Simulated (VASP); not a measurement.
# Nb2S2N in VASP: single point with PBE+D3(BJ)

Aim: the single point of Nb2S2N with PBE+D3(BJ).

Program: VASP 6.6.1. These are calculated values, not measurements. Logs are shortened: lines on timing, memory, paths and dates and some standing lists are left out, and cuts for length are marked.

**1. The cell of the first run**

The cell holds a slab with vacuum, 5 atoms: a = 3.133 Å, b = 3.133 Å, c = 36.112 Å, α = 90.00°, β = 90.00°, γ = 120.00°.

**2. Single point, PBE+D3(BJ)**

File INCAR:

```
SYSTEM = Nb2S2N
PREC = Accurate ; ENCUT = 910
EDIFF = 1E-6 ; ISMEAR = 0
SIGMA = 0.1 ; LREAL = .FALSE.
LASPH = .TRUE. ; NELM = 120
ALGO = Normal ; ISIF = 2
LWAVE = .FALSE. ; LCHARG = .FALSE.
LDIPOL = .TRUE. ; IDIPOL = 3
DIPOL = 0.5 0.5 0.471 ; GGA = PE
IVDW = 12 ; NBANDS = 30
GGA_COMPAT = .FALSE. ; NELMDL = -8
```

File KPOINTS:

```
regular mesh
0
G
  15 15 1
  0 0 0
```

File POSCAR:

```
Nb2S2N
1.0
    3.1325495465      0.0000000000      0.0000000000
   -1.5662747733      2.7128674859      0.0000000000
    0.0000000000      0.0000000000     36.1122373112
Nb N S
2 1 2
Direct
    0.3333333333      0.6666666667      0.5068827971
    0.6666666667      0.3333333333      0.4346263015
    0.0000000000      0.0000000000      0.4707545493
    0.0000000000      0.0000000000      0.5527952377
    0.0000000000      0.0000000000      0.3887138609
```

Potentials or basis: VASP PAW PBE potentials, release 64 (Nb_sv, N_h, S).

Started as:

```console
$ cat potpaw_PBE.64/Nb_sv/POTCAR potpaw_PBE.64/N_h/POTCAR potpaw_PBE.64/S/POTCAR > POTCAR
$ mpirun -np 1 vasp_std > vasp.out
```

OUTCAR:

```text
SYSTEM = Nb2S2N
   PREC = Accurate
   ENCUT = 910
   EDIFF = 1E-6
   ISMEAR = 0
   LREAL = .FALSE.
   LASPH = .TRUE.
   NELM = 120
   ISIF = 2
   GGA = PE
   IVDW = 12
   NELMDL = -8
 IVDW          = 12

 ion  position               nearest neighbor table
   1  0.333  0.667  0.507-   3 2.23   3 2.23   3 2.23   4 2.45   4 2.45   4 2.45
   2  0.667  0.333  0.435-   3 2.23   3 2.23   3 2.23   5 2.45   5 2.45   5 2.45
   3  0.000  0.000  0.471-   2 2.23   1 2.23   2 2.23   1 2.23   2 2.23   1 2.23
   4  0.000  0.000  0.553-   1 2.45   1 2.45   1 2.45
   5  0.000  0.000  0.389-   2 2.45   2 2.45   2 2.45

  LATTYP: Found a hexagonal cell.
 ALAT       =     3.1325495465
 C/A-ratio  =    11.5280658056

  Lattice vectors:

 A1 = (   3.1325495465,   0.0000000000,   0.0000000000)
 A2 = (  -1.5662747733,   2.7128674859,   0.0000000000)
 A3 = (   0.0000000000,   0.0000000000,  36.1122373112)

Analysis of symmetry for initial positions (statically):
=====================================================================
 Subroutine PRICEL returns:
 Original cell was already a primitive cell.

 Routine SETGRP: Setting up the symmetry group for a
 hexagonal supercell.

 Subroutine GETGRP returns: Found 12 space group operations
 (whereof  6 operations were pure point group operations)
 out of a pool of 24 trial point group operations.

The static configuration has the point symmetry C_3v.
 The point group associated with its full space group is D_3d.

Analysis of symmetry for dynamics (positions and initial velocities):
=====================================================================
 Subroutine PRICEL returns:
 Original cell was already a primitive cell.

 Routine SETGRP: Setting up the symmetry group for a
 hexagonal supercell.

 Subroutine GETGRP returns: Found 12 space group operations
 (whereof  6 operations were pure point group operations)
 out of a pool of 24 trial point group operations.

The dynamic configuration has the point symmetry C_3v.
 The point group associated with its full space group is D_3d.

 Subroutine INISYM returns: Found 12 space group operations
 (whereof  6 operations are pure point group operations),
 and found     1 'primitive' translations

----------------------------------------------------------------------------------------

                                     Primitive cell

  volume of cell :     306.8887

  direct lattice vectors                    reciprocal lattice vectors
     3.132549546  0.000000000  0.000000000     0.319228790  0.184306828  0.000000000
    -1.566274773  2.712867486  0.000000000     0.000000000  0.368613655  0.000000000
     0.000000000  0.000000000 36.112237311     0.000000000  0.000000000  0.027691444

  length of vectors
     3.132549546  3.132549547 36.112237311     0.368613655  0.368613655  0.027691444

  position of ions in fractional coordinates (direct lattice)
     0.333333333  0.666666667  0.506882797
     0.666666667  0.333333333  0.434626302
     0.000000000  0.000000000  0.470754549
     0.000000000  0.000000000  0.552795238
     0.000000000  0.000000000  0.388713861

  ion indices of the primitive-cell ions
   primitive index   ion index
                 1           1
                 2           2
                 3           3
                 4           4
                 5           5

----------------------------------------------------------------------------------------

 KPOINTS: regular mesh

Automatic generation of k-mesh.
 Grid dimensions read from file:
 generate k-points for:   15   15    1

 Generating k-lattice:

  Cartesian coordinates                     Fractional coordinates (reciprocal lattice)
     0.021281919  0.012287122  0.000000000     0.066666667  0.000000000  0.000000000
     0.000000000  0.024574244  0.000000000     0.000000000  0.066666667  0.000000000
     0.000000000  0.000000000  0.027691444     0.000000000  0.000000000  1.000000000

  Length of vectors
     0.024574244  0.024574244  0.027691444

  Shift w.r.t. Gamma in fractional coordinates (k-lattice)
     0.000000000  0.000000000  0.000000000

 Subroutine IBZKPT returns following result:
 ===========================================

 Found     27 irreducible k-points:

 Following reciprocal coordinates:
            Coordinates               Weight
  0.000000  0.000000  0.000000      1.000000
  0.066667  0.000000  0.000000      6.000000
  0.133333  0.000000  0.000000      6.000000
  0.200000  0.000000  0.000000      6.000000
  0.266667  0.000000  0.000000      6.000000
  0.333333  0.000000  0.000000      6.000000
[... 16 lines left out ...]
  0.333333  0.200000  0.000000     12.000000
  0.400000  0.200000  0.000000      6.000000
 [... further k-points ...]
   k-points           NKPTS =     27   k-points in BZ     NKDIM =     27   number of bands    NBANDS=     30
   number of dos      NEDOS =    301   number of ions     NIONS =      5
   total plane-waves  NPLWV = 368640
   dimension x,y,z NGX =    32 NGY =   32 NGZ =  360
   dimension x,y,z NGXF=    64 NGYF=   64 NGZF=  720
   ions per type =               2   1   2
   NGX,Y,Z   is equivalent  to a cutoff of  16.98, 16.98, 16.57 a.u.
   NGXF,Y,Z  is equivalent  to a cutoff of  33.97, 33.97, 33.15 a.u.
 SYSTEM =  Nb2S2N
   PREC   = accura    normal or accurate (medium, high low for compatibility)
   ISTART =      0    job   : 0-new  1-cont  2-samecut
   ICHARG =      2    charge: 1-file 2-atom 10-const
   ISPIN  =      1    spin polarized calculation?
   LNONCOLLINEAR =      F non collinear calculations
   LSORBIT =      F    spin-orbit coupling
   LASPH  =      T    aspherical Exc in radial PAW
   ENCUT  =  910.0 eV  66.88 Ry    8.18 a.u.   7.71  7.71 88.82*2*pi/ulx,y,z
   NELM   =    120;   NELMIN=  2; NELMDL= -8     # of ELM steps
   EDIFF  = 0.1E-05   stopping-criterion for ELM
   LREAL  =      F    real-space projection
   EDIFFG = 0.1E-04   stopping-criterion for IOM
   NSW    =      0    number of steps for IOM
   IBRION =     -1    ionic relax: 0-MD 1-quasi-New 2-CG
   NFREE  =      0    steps in history (QN), initial steepest desc. (CG)
   ISIF   =      2    stress and relaxation
   ISYM   =      2    0-nonsym 1-usesym 2-fastsym
   POTIM  = 0.5000    time-step for ionic-motion
   TEBEG  =    0.0;   TEEND  =   0.0 temperature during run
   PSTRESS=    0.0 pullay stress
   NELECT =      43.0000    total number of electrons
   NUPDOWN=      -1.0000    fix difference up-down
   EMIN   =  10.00;   EMAX   =-10.00  energy-range for DOS
   EFERMI =   0.00;   METHOD = LEGACY
   ISMEAR =     0;   SIGMA  =   0.10  broadening in eV -4-tet -1-fermi 0-gaus
   EFERMI_NEDOS =   21; number of points for ismear=-14 and -15
   IALGO  =     38    algorithm
   IMIX   =      4    mixing-type and parameters
     AMIX     =   0.40;   BMIX     =  1.00
     AMIX_MAG =   1.60;   BMIX_MAG =  1.00
  volume/ion in A,a.u.               =      61.38       414.20
  Fermi-wavevector in a.u.,A,eV,Ry     =   0.850297  1.606828  9.837081  0.723005
  Thomas-Fermi vector in A             =   1.966252
   LORBIT       =      0    0 simple, 1 ext, 2 COOP (PROOUT), +10 PAW based schemes
   GGA     = PE    functional components
   LHFCALC =     F    Hartree Fock is set to
   AEXX    =    0.0000 exact exchange contribution
   IVDW    =    12    specifies the selected vdW correction
   LEPSILON=     F    determine dielectric tensor
   LRPA    =     F    only Hartree local field effects (RPA)
 non-spin polarized calculation
 Gauss-broadening in eV      SIGMA  =   0.10
  energy-cutoff  :      910.00
  volume of cell :      306.89
 maximum number of plane-waves:     19227
 NGX is ok and might be reduce to    32
   NGX = 15   NGY = 15   NGZ =177

 dipolmoment           0.000000      0.000000      0.000000 electrons x Angstroem

 number of electron      43.0000000 magnetization

 dipolmoment           0.000000      0.000000     -0.000000 electrons x Angstroem

 Free energy of the ion-electron system (eV)
  ---------------------------------------------------
  ext. energy  EPLUGINS =         0.00000000
  ---------------------------------------------------
  free energy    TOTEN  =       -42.45221689 eV

  energy without entropy =      -42.43990391  energy(sigma->0) =      -42.44606040

 E-fermi :  -1.9635     XC(G=0):  -3.1523

 val. band max:       -1.9714605169   @ k =   0.3333   0.0667   0.0000
 cond. band min:      -1.9336622830   @ k =   0.4000  -0.0000   0.0000
 fundamental gap:      0.0377982340
 Fermi energy:        -1.9634589613

 k-point     1 :       0.0000    0.0000    0.0000
  band No.  band energies     occupation
      1     -57.4246      2.00000
      2     -57.3720      2.00000
      3     -33.8004      2.00000
      4     -33.3501      2.00000
      5     -33.2136      2.00000
      6     -33.2136      2.00000
[... 22 lines left out ...]
     29       1.4723      0.00000
     30       1.8612      0.00000

 k-point     2 :       0.0667    0.0000    0.0000
  band No.  band energies     occupation
      1     -57.4207      2.00000
      2     -57.3692      2.00000
      3     -33.7910      2.00000
      4     -33.3533      2.00000
      5     -33.2399      2.00000
      6     -33.2227      2.00000
[... 22 lines left out ...]
     29       1.4562      0.00000
     30       2.0143      0.00000

 k-point     3 :       0.1333    0.0000    0.0000
  band No.  band energies     occupation
      1     -57.4096      2.00000
      2     -57.3611      2.00000
      3     -33.7653      2.00000
      4     -33.3836      2.00000
      5     -33.3003      2.00000
      6     -33.2786      2.00000
[... 22 lines left out ...]
     29       1.4602      0.00000
     30       2.3746      0.00000

 k-point     4 :       0.2000    0.0000    0.0000
  band No.  band energies     occupation
      1     -57.3931      2.00000
      2     -57.3494      2.00000
      3     -33.7322      2.00000
      4     -33.4870      2.00000
      5     -33.4003      2.00000
      6     -33.3059      2.00000
[... 22 lines left out ...]
     29       1.4891      0.00000
     30       2.6855      0.00000

 k-point     5 :       0.2667    0.0000    0.0000
  band No.  band energies     occupation
      1     -57.3737      2.00000
      2     -57.3364      2.00000
      3     -33.7227      2.00000
      4     -33.6173      2.00000
      5     -33.4970      2.00000
      6     -33.3189      2.00000
[... 22 lines left out ...]
     29       1.7428      0.00000
     30       2.9970      0.00000
[... 526 lines left out ...]
     29       1.8232      0.00000
     30       2.9746      0.00000

 k-point    22 :       0.2667    0.2000    0.0000
  band No.  band energies     occupation
      1     -57.3346      2.00000
      2     -57.3137      2.00000
      3     -33.8212      2.00000
      4     -33.7420      2.00000
      5     -33.5322      2.00000
      6     -33.4379      2.00000
[... 22 lines left out ...]
     29       2.2873      0.00000
     30       3.0624      0.00000

 k-point    23 :       0.3333    0.2000    0.0000
  band No.  band energies     occupation
      1     -57.3233      2.00000
      2     -57.3093      2.00000
      3     -33.8616      2.00000
      4     -33.7697      2.00000
      5     -33.5472      2.00000
      6     -33.4805      2.00000
[... 22 lines left out ...]
     29       2.5220      0.00000
     30       3.2179      0.00000

 k-point    24 :       0.4000    0.2000    0.0000
  band No.  band energies     occupation
      1     -57.3188      2.00000
      2     -57.3083      2.00000
      3     -33.8764      2.00000
      4     -33.7776      2.00000
      5     -33.5586      2.00000
      6     -33.4944      2.00000
[... 22 lines left out ...]
     29       2.4128      0.00000
     30       3.3022      0.00000

 [... further k-points ...]

------------------------ aborting loop because EDIFF is reached ----------------------------------------

 vacuum level on the upper side and lower side of the slab       (xc-potential included)        -0.009        -0.009

 Edisp (eV)   -1.94116

 E8    (eV) :    -0.8599

  FORCE on cell =-STRESS in cart. coord.  units (eV):
  Direction    XX          YY          ZZ          XY          YZ          ZX
  --------------------------------------------------------------------------------------
  -------------------------------------------------------------------------------------
  Total      -0.26641    -0.26641    -0.13085     0.00000     0.00000    -0.00000
  in kB      -1.39086    -1.39086    -0.68315     0.00000     0.00000    -0.00000
  external pressure =       -1.15 kB  Pullay stress =        0.00 kB

 VOLUME and BASIS-vectors are now :
 -----------------------------------------------------------------------------
  energy-cutoff  :      910.00
  volume of cell :      306.89
      direct lattice vectors                 reciprocal lattice vectors
     3.132549546  0.000000000  0.000000000     0.319228790  0.184306828  0.000000000
    -1.566274773  2.712867486  0.000000000     0.000000000  0.368613655  0.000000000
     0.000000000  0.000000000 36.112237311     0.000000000  0.000000000  0.027691444

 POSITION                                       TOTAL-FORCE (eV/Angst)
 -----------------------------------------------------------------------------------
     -0.00000      1.80858     18.30467         0.000000     -0.000000      0.127179
      1.56627      0.90429     15.69533        -0.000000      0.000000     -0.127179
      0.00000      0.00000     17.00000         0.000000      0.000000      0.000000
      0.00000      0.00000     19.96267         0.000000     -0.000000     -0.071518
      0.00000      0.00000     14.03733         0.000000      0.000000      0.071518
 -----------------------------------------------------------------------------------
    total drift:                                0.000000      0.000000      0.000003

  FREE ENERGIE OF THE ION-ELECTRON SYSTEM (eV)
  ---------------------------------------------------
  free  energy   TOTEN  =       -44.3933817894 eV

  energy  without entropy=      -44.3810688144  energy(sigma->0) =      -44.38722530

 vacuum level on the upper side and lower side of the slab         3.649         3.649
```

Wall time 19 min (1 thread of Intel Xeon Platinum 8259CL at 2.50GHz (Skylake/Cascade Lake), shared host); peak memory 1.1 GiB.

Results:

* Free energy: -44.3934 eV
* Largest force: 0.127 eV/Å
* Band gap on the k mesh: zero (an odd number of electrons rules out a gap without spin polarisation)
* Dispersion energy per atom: -0.388 eV

Forces on the atoms (eV/Å):
```
Nb   0.000  0.000  0.127
Nb   0.000  0.000 -0.127
N    0.000  0.000  0.000
S    0.000  0.000 -0.072
S    0.000  0.000  0.072
```

Caveat: the cutoff is under 1.25 times the usual one of these potentials, so pressure, stress and relaxed cells hold a basis-set (Pulay) error.
